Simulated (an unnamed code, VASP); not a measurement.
**Cross-check of GaN between VASP and the unnamed code**

One calculation is typed for both programs; each brings its own data sets and cutoff. How far apart do they land?

Program: the unnamed code. Level of theory: plane waves, with VASP 6.6.1 beside it; dielectric response at LDA. Results are calculated unless marked as measured.

### Step 1. The starting structure

The structure is hexagonal, space group P6_3mc (No. 186). Conventional cell: a = 3.189 Å, b = 3.189 Å, c = 5.185 Å, α = 90.00°, β = 90.00°, γ = 120.00°. Nearest to Ga lie 4 N at 1.95 Å. Nearest to N lie 4 Ga at 1.95 Å. Farther neighbours and most contacts between anions are not listed.

### Step 2. VASP: dielectric response, LDA

The response to a field tests empty states and converges slowly with the mesh.

Lines of VASP's logs that name or quote its potential files are left out.

File INCAR:

```
SYSTEM = GaN
PREC = Accurate
ENCUT = 520
EDIFF = 1E-08
NELM = 120
ISMEAR = 0
SIGMA = 0.02
LREAL = .FALSE.
ALGO = Normal
GGA = CA
NBANDS = 24
LASPH = .TRUE.
LWAVE = .FALSE.
LCHARG = .FALSE.
KPAR = 16
LEPSILON = .TRUE.
```

File POSCAR:

```
GaN
1.0
    3.1890000000      0.0000000000      0.0000000000
   -1.5945000000      2.7617550130      0.0000000000
    0.0000000000      0.0000000000      5.1850000000
Ga N
2 2
Direct
    0.3333333333      0.6666666667      0.0000000000
    0.6666666667      0.3333333333      0.5000000000
    0.3333333333      0.6666666667      0.3770000000
    0.6666666667      0.3333333333      0.8770000000
```

File KPOINTS:

```
Automatic mesh
0
Gamma
12 12 7
0 0 0
```

Potentials, in the order of the species: Ga_d and N (LDA family, release 64).

On the command line:

```sh
$ mpirun -np 16 vasp_std
```

Numbers of over 12 decimals in the logs are rounded to 6 here.

Output:

```text
[banner, memory and clock lines left out]
running   16 mpi-ranks, on    1 nodes
 distrk:  each k-point on    1 cores,   16 groups
 distr:  one band on    1 cores,    1 groups

 POSCAR found type information on POSCAR GaN
 POSCAR found :  2 types and       4 ions
|                                                                             |
|           W    W    AA    RRRRR   N    N  II  N    N   GGGG   !!!           |
|           W    W   A  A   R    R  NN   N  II  NN   N  G    G  !!!           |
|           W    W  A    A  R    R  N N  N  II  N N  N  G       !!!           |
|           W WW W  AAAAAA  RRRRR   N  N N  II  N  N N  G  GGG   !            |
|           WW  WW  A    A  R   R   N   NN  II  N   NN  G    G                |
|           W    W  A    A  R    R  N    N  II  N    N   GGGG   !!!           |
|                                                                             |
|     For optimal performance we recommend to set                             |
|       NCORE = 2 up to number-of-cores-per-socket                            |
|     NCORE specifies how many cores store one orbital (NPAR=cpu/NCORE).      |
|     This setting can greatly improve the performance of VASP for DFT.       |
|     The default, NCORE=1 might be grossly inefficient on modern             |
|     multi-core architectures or massively parallel machines. Do your        |
|     Unfortunately you need to use the default for GW and RPA                |
|     calculations (for HF NCORE is supported but not extensively tested      |
|     yet).                                                                   |
|                                                                             |

 LDA part: xc-table for (Slater(with rela. corr.)+CA(PZ))
 , standard interpolation
 POSCAR, INCAR and KPOINTS ok, starting setup
 FFT: planning ... GRIDC
 FFT: planning ... GRID_SOFT
 FFT: planning ... GRID
 WAVECAR not read
 entering main loop
       N       E                     dE             d eps       ncg     rms          rms(c)
DAV:   1     0.271391815748E+03    0.27139E+03   -0.18154E+04  3888   0.280E+03
DAV:   2     0.901914754038E+00   -0.27049E+03   -0.25888E+03  4064   0.516E+02
DAV:   3    -0.309931467473E+02   -0.31895E+02   -0.31638E+02  4312   0.142E+02
DAV:   4    -0.319166263090E+02   -0.92348E+00   -0.92102E+00  4536   0.269E+01
DAV:   5    -0.319337110167E+02   -0.17085E-01   -0.17081E-01  4280   0.334E+00    0.106E+01
DAV:   6    -0.279194987850E+02    0.40142E+01   -0.12875E+01  6320   0.537E+01    0.315E+00
DAV:   7    -0.279514152575E+02   -0.31916E-01   -0.13139E+00  3872   0.901E+00    0.256E+00
DAV:   8    -0.279144378746E+02    0.36977E-01   -0.29456E-01  6224   0.596E+00    0.116E+00
DAV:   9    -0.278908155396E+02    0.23622E-01   -0.83846E-02  6080   0.448E+00    0.356E-01
DAV:  10    -0.278915562821E+02   -0.74074E-03   -0.60832E-03  4008   0.595E-01    0.147E-01
DAV:  11    -0.278913272727E+02    0.22901E-03   -0.14106E-03  5664   0.688E-01    0.565E-02
DAV:  12    -0.278913433097E+02   -0.16037E-04   -0.14859E-04  3960   0.802E-02    0.708E-02
DAV:  13    -0.278913438195E+02   -0.50973E-06   -0.22868E-06  5560   0.118E-02    0.746E-02
DAV:  14    -0.278913317957E+02    0.12024E-04   -0.72028E-06  5696   0.328E-02    0.523E-02
DAV:  15    -0.278913284518E+02    0.33439E-05   -0.24405E-06  5760   0.134E-02    0.436E-02
DAV:  16    -0.278913231266E+02    0.53253E-05   -0.51412E-06  6112   0.251E-02    0.263E-02
DAV:  17    -0.278913208768E+02    0.22498E-05   -0.59973E-06  6248   0.246E-02    0.691E-03
DAV:  18    -0.278913207823E+02    0.94519E-07   -0.71922E-07  5472   0.633E-03    0.291E-03
DAV:  19    -0.278913207639E+02    0.18399E-07   -0.92821E-08  5504   0.270E-03    0.118E-03
DAV:  20    -0.278913207615E+02    0.23538E-08   -0.26436E-08  3344   0.177E-03
   1 F= -.27891321E+02 E0= -.27891321E+02  d E =-.831206E-30
 Linear response reoptimize wavefunctions to high precision
DAV:   1    -0.278913207651E+02   -0.36152E-08   -0.11906E-08  3640   0.870E-04
DAV:   2    -0.278913207651E+02    0.19099E-10   -0.15483E-10  2000   0.103E-04
 Linear response G [H, r] |phi>, progress :
  Direction:   1
       N       E                     dE             d eps       ncg     rms
RMM:   1    -0.892127473854E+02   -0.89213E+02    0.11708E+02  4371   0.341E+02
 LRF_COMMUTATOR internal error: the vector H(1)-e(1) S(1) |phi(0)> is not orthog
 onal to |phi(0)> (1.023124711624912E-004,3.726186026398182E-015)
 LRF_COMMUTATOR internal error: the vector H(1)-e(1) S(1) |phi(0)> is not orthog
 onal to |phi(0)> (-1.023124620394972E-004,-4.051446678143833E-015)
RMM:   2    -0.855853157478E+02    0.36274E+01   -0.25586E+02  6618   0.841E+01
 LRF_COMMUTATOR internal error: the vector H(1)-e(1) S(1) |phi(0)> is not orthog
[...]
onal to |phi(0)> (1.242965649919103E-004,-1.647293412787576E-014)
 LRF_COMMUTATOR internal error: the vector H(1)-e(1) S(1) |phi(0)> is not orthog
 onal to |phi(0)> (1.154468581593907E-004,2.284308542504482E-014)
 LRF_COMMUTATOR internal error: the vector H(1)-e(1) S(1) |phi(0)> is not orthog
 onal to |phi(0)> (1.134932600082069E-004,-1.989771195032297E-014)
 LRF_COMMUTATOR internal error: the vector H(1)-e(1) S(1) |phi(0)> is not orthog
 onal to |phi(0)> (1.134932599411442E-004,-3.108624468950438E-015)
[...]
RMM:   2    -0.716127806214E+00   -0.63078E+00   -0.21193E-01  7050   0.231E+00
RMM:   3    -0.735415887742E+00   -0.19288E-01   -0.46493E-02  7430   0.639E-01
RMM:   4    -0.736368461996E+00   -0.95257E-03   -0.35033E-03  7469   0.183E-01
RMM:   5    -0.736471317898E+00   -0.10286E-03   -0.37168E-04  7500   0.531E-02
RMM:   6    -0.736480226853E+00   -0.89090E-05   -0.52981E-05  7520   0.188E-02
RMM:   7    -0.736483565507E+00   -0.33387E-05   -0.14915E-05  7495   0.706E-03
RMM:   8    -0.736483651865E+00   -0.86359E-07   -0.11005E-06  7077   0.285E-03
RMM:   9    -0.736483890091E+00   -0.23823E-06   -0.85518E-07  6335   0.110E-03
RMM:  10    -0.736483854188E+00    0.35903E-07    0.11549E-07  5703   0.477E-04
RMM:  11    -0.736483887348E+00   -0.33160E-07   -0.11255E-07  4593   0.180E-04
RMM:  12    -0.736483872217E+00    0.15131E-07    0.50086E-08  3187   0.908E-05
RMM:  13    -0.736483877398E+00   -0.51808E-08    0.69967E-11  2860   0.581E-05
 change of polarisation eV/A/(eV/A) component  2 :    -0.433     1.473    -0.116
 dielectric tensor                  component  2 :    -1.717     6.837    -0.461
 Linear response to external field (no local field effect), progress :
  Direction:   3
       N       E                     dE             d eps       ncg     rms          rms(c)
RMM:   1    -0.105544579123E+00   -0.10554E+00    0.35001E+00  4032   0.936E+00
RMM:   2    -0.633636994371E+00   -0.52809E+00   -0.12096E-01  6966   0.207E+00
RMM:   3    -0.646175479793E+00   -0.12538E-01   -0.24968E-02  7308   0.582E-01
RMM:   4    -0.646920567511E+00   -0.74509E-03   -0.26597E-03  7408   0.166E-01
RMM:   5    -0.646995786784E+00   -0.75219E-04   -0.24599E-04  7442   0.483E-02
RMM:   6    -0.647002084528E+00   -0.62977E-05   -0.43484E-05  7484   0.167E-02
RMM:   7    -0.647003575980E+00   -0.14915E-05   -0.85906E-06  7439   0.617E-03
RMM:   8    -0.647003701891E+00   -0.12591E-06   -0.17380E-06  6890   0.246E-03
RMM:   9    -0.647003781861E+00   -0.79970E-07   -0.36732E-07  5927   0.892E-04
RMM:  10    -0.647003777313E+00    0.45477E-08   -0.58238E-08  5249   0.367E-04
 change of polarisation eV/A/(eV/A) component  3 :    -0.145    -0.116     1.294
 dielectric tensor                  component  3 :    -0.573    -0.461     6.128
 Linear response to external field, progress :
  Direction:   1
       N       E                     dE             d eps       ncg     rms          rms(c)
RMM:   1    -0.891723566951E-01   -0.89172E-01    0.35517E+00 14520   0.949E+00
RMM:   2    -0.609385450743E+00   -0.52021E+00   -0.21270E-01 25479   0.225E+00    0.121E+00
RMM:   3    -0.612942454616E+00   -0.35570E-02   -0.41208E-02 25649   0.892E-01    0.696E-01
RMM:   4    -0.630300903153E+00   -0.17358E-01   -0.13191E-02 26141   0.798E-01    0.493E-02
RMM:   5    -0.630591755870E+00   -0.29085E-03   -0.95740E-04 26885   0.198E-01    0.361E-02
RMM:   6    -0.630829154574E+00   -0.23740E-03   -0.11492E-04 26112   0.544E-02    0.153E-02
RMM:   7    -0.631228459706E+00   -0.39931E-03   -0.21044E-05 26166   0.220E-02    0.149E-03
RMM:   8    -0.631253528354E+00   -0.25069E-04    0.18711E-06 27296   0.737E-03    0.305E-04
RMM:   9    -0.631261151424E+00   -0.76231E-05    0.21013E-06 27272   0.210E-03    0.179E-04
RMM:  10    -0.631254594325E+00    0.65571E-05    0.11320E-06 27224   0.766E-04    0.360E-05
RMM:  11    -0.631256017664E+00   -0.14233E-05    0.31848E-07 24728   0.275E-04    0.109E-05
RMM:  12    -0.631255911852E+00    0.10581E-06    0.19873E-07 16929   0.112E-04    0.279E-06
 change of polarisation eV/A/(eV/A) component  1 :     1.197    -0.049     0.000
 dielectric tensor                  component  1 :     5.744    -0.194     0.000
 Linear response to external field, progress :
  Direction:   2
       N       E                     dE             d eps       ncg     rms          rms(c)
RMM:   1    -0.895747204408E-01   -0.89575E-01    0.35477E+00 14554   0.940E+00
RMM:   2    -0.610547113336E+00   -0.52097E+00   -0.20936E-01 25685   0.222E+00    0.121E+00
RMM:   3    -0.612957841128E+00   -0.24107E-02   -0.39807E-02 25702   0.877E-01    0.696E-01
RMM:   4    -0.630344739881E+00   -0.17387E-01   -0.13429E-02 26184   0.798E-01    0.507E-02
RMM:   5    -0.630586324929E+00   -0.24159E-03   -0.90961E-04 27054   0.199E-01    0.377E-02
RMM:   6    -0.630702274702E+00   -0.11595E-03   -0.87258E-05 25390   0.534E-02    0.745E-03
RMM:   7    -0.631180134201E+00   -0.47786E-03   -0.16540E-05 26555   0.190E-02    0.269E-03
RMM:   8    -0.631253110764E+00   -0.72977E-04    0.26504E-06 26911   0.698E-03    0.661E-04
RMM:   9    -0.631257690988E+00   -0.45802E-05    0.29021E-06 27339   0.244E-03    0.175E-04
RMM:  10    -0.631256050526E+00    0.16405E-05    0.11916E-06 25840   0.904E-04    0.520E-05
RMM:  11    -0.631255988902E+00    0.61623E-07    0.12797E-07 25927   0.332E-04    0.202E-05
RMM:  12    -0.631255712240E+00    0.27666E-06    0.18230E-07 19445   0.120E-04    0.723E-06
 change of polarisation eV/A/(eV/A) component  2 :    -0.164     1.197     0.000
 dielectric tensor                  component  2 :    -0.650     5.744     0.000
 Linear response to external field, progress :
  Direction:   3
       N       E                     dE             d eps       ncg     rms          rms(c)
RMM:   1    -0.105544579123E+00   -0.10554E+00    0.35001E+00  4032   0.936E+00
RMM:   2    -0.633635645553E+00   -0.52809E+00   -0.12096E-01  6966   0.207E+00    0.123E+00
RMM:   3    -0.632826993977E+00    0.80865E-03   -0.26489E-02  6916   0.842E-01    0.698E-01
RMM:   4    -0.650275983461E+00   -0.17449E-01   -0.11675E-02  7129   0.741E-01    0.472E-02
RMM:   5    -0.651142747777E+00   -0.86676E-03   -0.10262E-03  7253   0.194E-01    0.372E-02
RMM:   6    -0.651510320800E+00   -0.36757E-03   -0.10690E-04  6925   0.514E-02    0.948E-03
RMM:   7    -0.651845480322E+00   -0.33516E-03   -0.18816E-05  7229   0.202E-02    0.191E-03
RMM:   8    -0.651825805021E+00    0.19675E-04   -0.59111E-06  7444   0.581E-03    0.586E-04
RMM:   9    -0.651832021585E+00   -0.62166E-05   -0.34420E-06  7083   0.212E-03    0.251E-04
RMM:  10    -0.651830175149E+00    0.18464E-05   -0.84415E-07  7245   0.944E-04    0.125E-04
RMM:  11    -0.651828334653E+00    0.18405E-05   -0.23684E-07  7234   0.332E-04    0.240E-05
RMM:  12    -0.651828696726E+00   -0.36207E-06   -0.12322E-07  5352   0.118E-04    0.461E-06
 change of polarisation eV/A/(eV/A) component  3 :    -0.142    -0.114     1.238
 dielectric tensor                  component  3 :    -0.562    -0.452     5.908
 Born effective charges drift removed
```

Hardware: 16 MPI ranks of Intel Xeon 6975P-C (Granite Rapids), shared host.

OUTCAR, selected parts (step 2):

```text
ion  position               nearest neighbor table
   1  0.333  0.667  0.000-   4 1.95   4 1.95   4 1.95   3 1.95
   2  0.667  0.333  0.500-   3 1.95   3 1.95   3 1.95   4 1.95
   3  0.333  0.667  0.377-   2 1.95   2 1.95   2 1.95   1 1.95
   4  0.667  0.333  0.877-   1 1.95   1 1.95   1 1.95   2 1.95

  LATTYP: Found a hexagonal cell.
 ALAT       =     3.1890000000
 C/A-ratio  =     1.6259015365

 Subroutine GETGRP returns: Found 12 space group operations
 (whereof  6 operations were pure point group operations)

The static configuration has the point symmetry C_3v.
 The point group associated with its full space group is C_6v.

 Found     76 irreducible k-points:

   k-points           NKPTS =     76   k-points in BZ     NKDIM =     76   number of bands    NBANDS=     24

   dimension x,y,z NGX =    24 NGY =   24 NGZ =   40
   dimension x,y,z NGXF=    48 NGYF=   48 NGZF=   80

   ENCUT  =  520.0 eV  38.22 Ry    6.18 a.u.   5.93  5.93  9.64*2*pi/ulx,y,z

   NELECT =      36.0000    total number of electrons

 k-points in reciprocal lattice and weights: Automatic mesh
   0.00000000  0.00000000  0.00000000       0.001
   0.08333333  0.00000000  0.00000000       0.006
   0.16666667 -0.00000000  0.00000000       0.006
   0.25000000 -0.00000000  0.00000000       0.006
   0.33333333 -0.00000000  0.00000000       0.006
   0.41666667 -0.00000000  0.00000000       0.006
   0.50000000 -0.00000000  0.00000000       0.003
   0.08333333  0.08333333  0.00000000       0.006
   0.16666667  0.08333333  0.00000000       0.012
[...]
0.33333333  0.25000000  0.42857143       0.024
   0.33333333  0.33333333  0.42857143       0.004

 average (electrostatic) potential at core
       1 -64.7187       2 -64.7187       3 -61.9643       4 -61.9643

  Total       -1.5363774     -1.5363774     -1.3287391      0.0000000      0.0000000      0.0000000
  in kB      -53.9038850    -53.9038850    -46.6188835      0.0000000      0.0000000      0.0000000
  external PRESSURE =     -51.4755512 kB  Pullay stress =       0.0000000 kB

  energy-cutoff  :      520.00
  volume of cell :       45.67
      direct lattice vectors                 reciprocal lattice vectors
     3.189000000  0.000000000  0.000000000     0.313577924  0.181044299  0.000000000
    -1.594500000  2.761755013  0.000000000     0.000000000  0.362088598  0.000000000
     0.000000000  0.000000000  5.185000000     0.000000000  0.000000000  0.192864031

 POSITION                                       TOTAL-FORCE (eV/Angst)
 -----------------------------------------------------------------------------------
     -0.00000      1.84117      0.00000        -0.000000      0.000000      0.004828
      1.59450      0.92059      2.59250         0.000000     -0.000000      0.004828
     -0.00000      1.84117      1.95475        -0.000000     -0.000000     -0.004828
      1.59450      0.92059      4.54725         0.000000     -0.000000     -0.004828
 -----------------------------------------------------------------------------------
    total drift:                               -0.000001     -0.000001      0.000373

 MACROSCOPIC STATIC DIELECTRIC TENSOR (including local field effects in DFT)
 ------------------------------------------------------
           5.743806    -0.000000     0.000000
           0.000000     5.743806    -0.000000
           0.000000     0.000000     5.907623
 ------------------------------------------------------

 PIEZOELECTRIC TENSOR (including local field effects)  for field in x, y, z        (C/m^2)
          XX          YY          ZZ          XY          YZ          ZX
  --------------------------------------------------------------------------------
  x    -0.00000     0.00000     0.00000    -0.00000     0.00000     0.55032
  y     0.00000    -0.00000     0.00000     0.00000     0.55032     0.00000
  z     0.50355     0.50355    -1.02066     0.00000     0.00000     0.00000

 BORN EFFECTIVE CHARGES (including local field effects) (in |e|, cummulative output)
 ---------------------------------------------------------------------------------
 ion    1
    1     2.59435     0.00000     0.00000
    2     0.00000     2.59435    -0.00000
    3     0.00000     0.00000     2.73059
 ion    2
    1     2.59435     0.00000     0.00000
    2     0.00000     2.59435     0.00000
    3     0.00000    -0.00000     2.73059
 ion    3
    1    -2.59435     0.00000    -0.00000
    2     0.00000    -2.59435    -0.00000
    3     0.00000     0.00000    -2.73059
 ion    4
    1    -2.59435     0.00000     0.00000
    2     0.00000    -2.59435     0.00000
    3     0.00000    -0.00000    -2.73059
```

Energies printed during the response cycles are not total energies of the cell. The dielectric response converges more slowly with the mesh than energies do, so tensor and charges may still move on a finer one.

(Continued in part 2 of 2.)

[Lines on the potential files, build, host, timing and source positions are cut from VASP's logs without a mark.]

[Logs are printed without paths, hosts, clocks, repeated set-up lines and the standing remarks that a program may print on its own settings, such as how far it seeks lower states.]

[Hosts, paths, dates, database ids (printed as entryN), source tags and the programs' standing remarks are cut or masked in the printed files.]
